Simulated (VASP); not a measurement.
Energy against volume of Sn (diamond). These are r2SCAN meta-GGA, VASP's PBE PAW potentials (set 64) (plane waves; VASP 6.6.1) values and carry that method's errors. Settings: 520 eV cut-off, 10×10×10 Γ-centred mesh, first-order Methfessel-Paxton smearing of 0.10 eV, potentials Sn_d.

```csv
V (Å³/atom),E (eV/atom)
34.267,-24.74152
35.327,-24.74679
36.386,-24.74346
37.446,-24.73285
```

**Question.** Fit these four points and predict the energy of the run at 33.207 Å³/atom.

**Answer.** A cubic in V^(−2/3), the third-order Birch-Murnaghan form, passes through the four points with V0 = 35.42 Å³/atom and B0 = 43 GPa, and gives -24.7261 eV/atom there. The run gave -24.7259 eV/atom, +0.2 meV/atom from the fit; all five points give B0 = 43 GPa.

The compound is Sn in the diamond structure, grey tin, stable below 13 °C. It was relaxed first.
